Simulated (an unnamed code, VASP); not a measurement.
**One calculation of MgIBr, two programs**

```
Mg Br I
1.0
     4.19204    0.00000    0.00000
    -2.09602    3.45753    0.00000
     0.00000    0.00000   32.00000
Mg Br I
1 1 1
Direct
  0.00108 0.00216 0.50296
  0.33285 0.66570 0.54728
  0.66607 0.33214 0.44977
```

Change from the starting cell: strain along x +0.050, atoms relaxed.

Alike in both runs: functional PBE; dispersion D3(BJ); k mesh 9 × 9 × 1; occupations gaussian, width 0.02 eV; no spin polarisation.

The unnamed code relaxed the structure, and its values are those at the end. VASP's run is a single point on that final structure, the one shown.

|  | VASP | unnamed code |
| --- | --- | --- |
| version | VASP 6.6.1 | unnamed code |
| potentials or method | VASP PAW PBE potentials, release 64 (Mg, Br, I) | scalar-relativistic, plane waves, PAW |
| plane-wave cutoff (eV) | 520 | 420 |
| valence electrons in the cell | 16 | 34 |

```csv
,VASP,unnamed code,unnamed code less VASP
gap on the k mesh at the Fermi level (eV),3.48,3.50,+0.017
least direct gap on the mesh (eV),3.48,3.50,+0.017
rms of the force components (eV/Å),0.005,0.000,-0.0051
```

The two sets of potentials don't hold the same shells in valence. The unnamed code warned: «stress_scf_threshold_loose».

Caveats: spin-orbit coupling is left out, which moves the levels of the heavy elements.
